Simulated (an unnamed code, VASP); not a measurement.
## One calculation of GaBiH2, two programs

```
Ga Bi H
1.0
     4.53728    0.00000    0.00000
    -2.26864    3.92940    0.00000
     0.00000    0.00000   32.00000
Ga Bi H
1 1 2
Direct
  0.33333 0.66667 0.51243
  0.66667 0.33333 0.48694
  0.33333 0.66667 0.56156
  0.66667 0.33333 0.43096
```

The cell was built by a generator and needn't be a form met in nature.

Alike in both runs: functional PBE; dispersion D3(BJ); k mesh 9 × 9 × 1; occupations gaussian, width 0.02 eV; no spin polarisation.

The unnamed code relaxed the structure, and its values are those at the end. VASP's run is a single point on that final structure, the one shown.

```csv
,VASP,unnamed code
version,VASP 6.6.1,unnamed code
potentials or method,"VASP PAW PBE potentials, release 64 (Ga_d, Bi_d, H)","scalar-relativistic, plane waves, PAW"
plane-wave cutoff (eV),520,420
valence electrons in the cell,30,30
```

The unnamed code gave:

```
gap on the k mesh at the Fermi level (eV) : 0.31
least direct gap on the mesh (eV)         : 0.31
rms of the force components (eV/Å)        : 0.000
```

Question: Which values does VASP return?

Answer: gap on the k mesh at the Fermi level (eV): 0.30; least direct gap on the mesh (eV): 0.30; rms of the force components (eV/Å): 0.010.

The functional is the same, so the differences come from potentials, cutoffs and numerics.

Caveats: spin-orbit coupling is left out, which as a rule narrows the gap of such compounds by several tenths of an eV. Expect the measured gap to be larger: semilocal functionals such as PBE lack the derivative discontinuity.
